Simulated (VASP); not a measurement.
# SiGeO4 (Cmmm) in VASP: settings compared

Aim: see how the results for SiGeO4 move with the level of theory and the settings. Levels: PBEsol, LDA, PBE. Tasks: band structure.

Everything below comes from runs of VASP 6.6.1. Logs are shortened: lines on timing, memory, paths and dates and some standing lists are left out, and cuts for length are marked.

## 1. Starting point

Symmetry: Cmmm, No. 65, orthorhombic system. The conventional cell has a = 6.053 Å, b = 6.053 Å, c = 2.790 Å, α = 90.00°, β = 90.00°, γ = 90.00°. Si (site symmetry mmm) has 6 O at 1.82 to 1.85 Å as nearest neighbours. Ge (site symmetry mmm) is surrounded by 6 O at 1.82 to 1.85 Å. O (site symmetry m2m) has 2 Si at 1.82 Å and 1 Ge at 1.85 Å as nearest neighbours. Around O (site symmetry 2mm) lie 2 Ge at 1.82 Å and 1 Si at 1.85 Å.

The cell comes from a database or a generator and needn't be the stable form of this composition.

## 2. Band structure, PBEsol

INCAR

```
PREC = Accurate
ENCUT = 520
EDIFF = 1E-6
ISMEAR = 0
SIGMA = 0.02
LREAL = False
LASPH = True
NELM = 80
ALGO = Fast
ISIF = 2
LWAVE = False
LCHARG = False
GGA = PS
NBANDS = 30
KPAR = 2
```

KPOINTS

```
Automatic mesh
0
Gamma
  12 8 8
```

POSCAR

```
SiGeO4
1.0
    0.0000000000      0.0000000000      2.7901322500
    4.2799186900      0.0000000000      0.0000000000
    0.0000000000      4.2799186900      0.0000000000
Si Ge O
1 1 4
Direct
    0.5000000000      0.5000000000      0.5000000000
    0.0000000000      0.0000000000      0.0000000000
    0.0000000000      0.6942292300      0.6942292300
    0.5000000000      0.8057707700      0.1942292300
    0.0000000000      0.3057707700      0.3057707700
    0.5000000000      0.1942292300      0.8057707700
```

KPOINTS_OPT

```
path GXMGZRAZ,XR,MA
15
line-mode
reciprocal
 0.0000000000  0.0000000000  0.0000000000  G
 0.0000000000  0.0000000000  0.5000000000  X

 0.0000000000  0.0000000000  0.5000000000  X
 0.0000000000  0.5000000000  0.5000000000  M

 0.0000000000  0.5000000000  0.5000000000  M
 0.0000000000  0.0000000000  0.0000000000  G

 0.0000000000  0.0000000000  0.0000000000  G
 0.5000000000  0.0000000000  0.0000000000  Z

 0.5000000000  0.0000000000  0.0000000000  Z
 0.5000000000  0.0000000000  0.5000000000  R

 0.5000000000  0.0000000000  0.5000000000  R
 0.5000000000  0.5000000000  0.5000000000  A

 0.5000000000  0.5000000000  0.5000000000  A
 0.5000000000  0.0000000000  0.0000000000  Z

 0.0000000000  0.0000000000  0.5000000000  X
 0.5000000000  0.0000000000  0.5000000000  R

 0.0000000000  0.5000000000  0.5000000000  M
 0.5000000000  0.5000000000  0.5000000000  A
```

Potentials or basis: VASP PAW PBE potentials, release 64 (Si, Ge_d, O).

Command:

```bash
cat potpaw_PBE.64/Si/POTCAR potpaw_PBE.64/Ge_d/POTCAR potpaw_PBE.64/O/POTCAR > POTCAR
mpirun -np 2 vasp_std > vasp.out
```

OUTCAR:

```text
PREC = Accurate
   ENCUT = 520
   EDIFF = 1E-6
   ISMEAR = 0
   LREAL = False
   LASPH = True
   NELM = 80
   ISIF = 2
   GGA = PS

 ion  position               nearest neighbor table
   1  0.500  0.500  0.500-   3 1.82   5 1.82   3 1.82   5 1.82   4 1.85   6 1.85
   2  0.000  0.000  0.000-   4 1.82   6 1.82   4 1.82   6 1.82   5 1.85   3 1.85
   3  0.000  0.694  0.694-   1 1.82   1 1.82   2 1.85
   4  0.500  0.806  0.194-   2 1.82   2 1.82   1 1.85
   5  0.000  0.306  0.306-   1 1.82   1 1.82   2 1.85
   6  0.500  0.194  0.806-   2 1.82   2 1.82   1 1.85

  LATTYP: Found a simple tetragonal cell.
 ALAT       =     4.2799186900
 C/A-ratio  =     0.6519124432

  Lattice vectors:

 A1 = (   4.2799186900,   0.0000000000,   0.0000000000)
 A2 = (   0.0000000000,   4.2799186900,   0.0000000000)
 A3 = (   0.0000000000,   0.0000000000,   2.7901322500)

Analysis of symmetry for initial positions (statically):
=====================================================================
 Subroutine PRICEL returns:
 Original cell was already a primitive cell.

 Routine SETGRP: Setting up the symmetry group for a
 simple tetragonal supercell.

 Subroutine GETGRP returns: Found  8 space group operations
 (whereof  8 operations were pure point group operations)
 out of a pool of 16 trial point group operations.

The static configuration has the point symmetry D_2h.

Analysis of symmetry for dynamics (positions and initial velocities):
=====================================================================
 Subroutine PRICEL returns:
 Original cell was already a primitive cell.

 Routine SETGRP: Setting up the symmetry group for a
 simple tetragonal supercell.

 Subroutine GETGRP returns: Found  8 space group operations
 (whereof  8 operations were pure point group operations)
 out of a pool of 16 trial point group operations.

The dynamic configuration has the point symmetry D_2h.

 Subroutine INISYM returns: Found  8 space group operations
 (whereof  8 operations are pure point group operations),
 and found     1 'primitive' translations

----------------------------------------------------------------------------------------

                                     Primitive cell

  volume of cell :      51.1088

  direct lattice vectors                    reciprocal lattice vectors
     0.000000000  0.000000000  2.790132250     0.000000000  0.000000000  0.358405950
     4.279918690  0.000000000  0.000000000     0.233649299  0.000000000  0.000000000
[... 99 lines left out ...]
   ISIF   =      2    stress and relaxation
   ISYM   =      2    0-nonsym 1-usesym 2-fastsym
   POTIM  = 0.5000    time-step for ionic-motion
   TEBEG  =    0.0;   TEEND  =   0.0 temperature during run
   PSTRESS=    0.0 pullay stress
   NELECT =      42.0000    total number of electrons
   NUPDOWN=      -1.0000    fix difference up-down
   EMIN   =  10.00;   EMAX   =-10.00  energy-range for DOS
   EFERMI =   0.00;   METHOD = LEGACY
   ISMEAR =     0;   SIGMA  =   0.02  broadening in eV -4-tet -1-fermi 0-gaus
   EFERMI_NEDOS =   21; number of points for ismear=-14 and -15
   IALGO  =     68    algorithm
   IMIX   =      4    mixing-type and parameters
     AMIX     =   0.40;   BMIX     =  1.00
     AMIX_MAG =   1.60;   BMIX_MAG =  1.00
  volume/ion in A,a.u.               =       8.52        57.48
  Fermi-wavevector in a.u.,A,eV,Ry     =   1.533414  2.897732 31.992159  2.351357
  Thomas-Fermi vector in A             =   2.640484
   LORBIT       =      0    0 simple, 1 ext, 2 COOP (PROOUT), +10 PAW based schemes
   GGA     = PS    functional components
   LHFCALC =     F    Hartree Fock is set to
   AEXX    =    0.0000 exact exchange contribution
   IVDW    =     0    specifies the selected vdW correction
   LEPSILON=     F    determine dielectric tensor
   LRPA    =     F    only Hartree local field effects (RPA)
 non-spin polarized calculation
 RMM-DIIS sequential band-by-band and
 Gauss-broadening in eV      SIGMA  =   0.02
  energy-cutoff  :      520.00
  volume of cell :       51.11
 maximum number of plane-waves:      1416
 NGX is ok and might be reduce to    24
   NGX = 11   NGY = 15   NGZ = 15

 number of electron      42.0000013 magnetization

 Free energy of the ion-electron system (eV)
  ---------------------------------------------------
  ext. energy  EPLUGINS =         0.00000000
  ---------------------------------------------------
  free energy    TOTEN  =       -44.67850541 eV

  energy without entropy =      -44.67850541  energy(sigma->0) =      -44.67850541

 E-fermi :   6.9740     XC(G=0): -12.5183

 val. band max:        6.8960270937   @ k =   0.0000   0.0000   0.0000
 cond. band min:      10.3595169666   @ k =   0.0000   0.0000   0.0000
 fundamental gap:      3.4634898730
 Fermi energy:         6.9739715447

 k-point     1 :       0.0000    0.0000    0.0000
  band No.  band energies     occupation
      1     -17.4353      2.00000
      2     -17.0388      2.00000
      3     -16.9982      2.00000
      4     -16.8915      2.00000
      5     -16.8631      2.00000
      6     -14.8917      2.00000
[... 781 lines left out ...]
     29      19.7253      0.00000
     30      20.8694      0.00000

 [... further k-points ...]

------------------------ aborting loop because EDIFF is reached ----------------------------------------

  FORCE on cell =-STRESS in cart. coord.  units (eV):
  Direction    XX          YY          ZZ          XY          YZ          ZX
  --------------------------------------------------------------------------------------
  -------------------------------------------------------------------------------------
  Total        1.6353083      1.6353083      1.1789687      0.8607238      0.0000000      0.0000000
  in kB       51.2642260     51.2642260     36.9587288     26.9822764      0.0000000      0.0000000
  external PRESSURE =      46.4957270 kB  Pullay stress =       0.0000000 kB

 VOLUME and BASIS-vectors are now :
 -----------------------------------------------------------------------------
  energy-cutoff  :      520.00
  volume of cell :       51.11
      direct lattice vectors                 reciprocal lattice vectors
     0.000000000  0.000000000  2.790132250     0.000000000  0.000000000  0.358405950
     4.279918690  0.000000000  0.000000000     0.233649299  0.000000000  0.000000000
     0.000000000  4.279918690  0.000000000     0.000000000  0.233649299  0.000000000

 POSITION                                       TOTAL-FORCE (eV/Angst)
 -----------------------------------------------------------------------------------
      2.13996      2.13996      1.39507         0.000000      0.000000      0.000000
      0.00000      0.00000      0.00000         0.000000      0.000000      0.000000
      2.97124      2.97124      0.00000        -1.628090     -1.628090      0.000000
      3.44863      0.83129      1.39507        -1.760353      1.760353      0.000000
      1.30867      1.30867      0.00000         1.628090      1.628090     -0.000000
      0.83129      3.44863      1.39507         1.760353     -1.760353      0.000000
 -----------------------------------------------------------------------------------
    total drift:                                0.000000      0.000000      0.000000

  FREE ENERGIE OF THE ION-ELECTRON SYSTEM (eV)
  ---------------------------------------------------
  free  energy   TOTEN  =       -44.6785054067 eV

  energy  without entropy=      -44.6785054067  energy(sigma->0) =      -44.67850541
```

stdout:

```text
POSCAR found type information on POSCAR SiGeO
 POSCAR found :  3 types and       6 ions
 scaLAPACK will be used
 -----------------------------------------------------------------------------
|                                                                             |
|                                                                             |
|     You enforced a specific xc type in the INCAR file but a different       |
|     I HOPE YOU KNOW WHAT YOU ARE DOING!                                     |
|                                                                             |
 -----------------------------------------------------------------------------

 LDA part: xc-table for (Slater+PW92), standard interpolation
 POSCAR, INCAR and KPOINTS ok, starting setup
 FFT: planning ... GRIDC
 FFT: planning ... GRID_SOFT
 FFT: planning ... GRID
 WAVECAR not read
 entering main loop
WARNING in EDDRMM: call to ZHEGV failed, returncode =   6  3     21
WARNING in EDDRMM: call to ZHEGV failed, returncode =   6  3     21
 Start KPOINTS_OPT (optional k-point list driver)
k-point batch [1-135\135]
```

Run time: 1.7 min. Hardware: 2 MPI ranks of Intel Xeon Platinum 8488C (Sapphire Rapids), shared host; peak memory 0.4 GiB.

What came out:

```
Free energy             : -44.6785 eV
Pressure                : 4.6 GPa
Largest force           : 2.490 eV/Å
Band gap on the k mesh  : 3.46 eV, direct
Band gap along the path : 3.46 eV, direct
```

Forces in eV/Å, atoms in the order of the input:
```
Si   0.000  0.000  0.000
Ge   0.000  0.000  0.000
O   -1.628 -1.628  0.000
O   -1.760  1.760  0.000
O    1.628  1.628  0.000
O    1.760 -1.760  0.000
```

Levels at the corners of the path, in eV from the valence-band top:
| point | band 18 | band 19 | band 20 | band 21 | band 22 | band 23 | band 24 | band 25 |
| --- | --- | --- | --- | --- | --- | --- | --- | --- |
| Γ | -2.20 | -0.89 | -0.85 | 0.00 | 3.46 | 6.11 | 7.28 | 7.49 |
| X | -2.61 | -1.89 | -1.03 | -0.86 | 5.92 | 6.33 | 8.02 | 8.12 |
| X | -2.61 | -1.89 | -1.03 | -0.86 | 5.92 | 6.33 | 8.02 | 8.12 |
| M | -2.59 | -2.33 | -1.96 | -1.72 | 5.59 | 6.39 | 8.86 | 9.06 |
| M | -2.59 | -2.33 | -1.96 | -1.72 | 5.59 | 6.39 | 8.86 | 9.06 |
| Γ | -2.20 | -0.89 | -0.85 | 0.00 | 3.46 | 6.11 | 7.28 | 7.49 |
| Γ | -2.20 | -0.89 | -0.85 | 0.00 | 3.46 | 6.11 | 7.28 | 7.49 |
| Z | -2.84 | -2.65 | -2.40 | -2.16 | 7.16 | 7.80 | 11.53 | 11.84 |
| Z | -2.84 | -2.65 | -2.40 | -2.16 | 7.16 | 7.80 | 11.53 | 11.84 |
| R | -1.88 | -1.64 | -1.62 | -1.59 | 7.14 | 7.98 | 8.95 | 9.16 |
| R | -1.88 | -1.64 | -1.62 | -1.59 | 7.14 | 7.98 | 8.95 | 9.16 |
| A | -1.60 | -1.48 | -1.42 | -1.30 | 5.48 | 6.02 | 10.25 | 10.27 |
| A | -1.60 | -1.48 | -1.42 | -1.30 | 5.48 | 6.02 | 10.25 | 10.27 |
| Z | -2.84 | -2.65 | -2.40 | -2.16 | 7.16 | 7.80 | 11.53 | 11.84 |
| X | -2.61 | -1.89 | -1.03 | -0.86 | 5.92 | 6.33 | 8.02 | 8.12 |
| R | -1.88 | -1.64 | -1.62 | -1.59 | 7.14 | 7.98 | 8.95 | 9.16 |
| M | -2.59 | -2.33 | -1.96 | -1.72 | 5.59 | 6.39 | 8.86 | 9.06 |
| A | -1.60 | -1.48 | -1.42 | -1.30 | 5.48 | 6.02 | 10.25 | 10.27 |

Caveat: the PAW data sets were made with another functional, which shifts forces and pressure a little. A hybrid or GW would open this gap; PBEsol tends to underestimate it.

(Continued in part 2 of 2.)
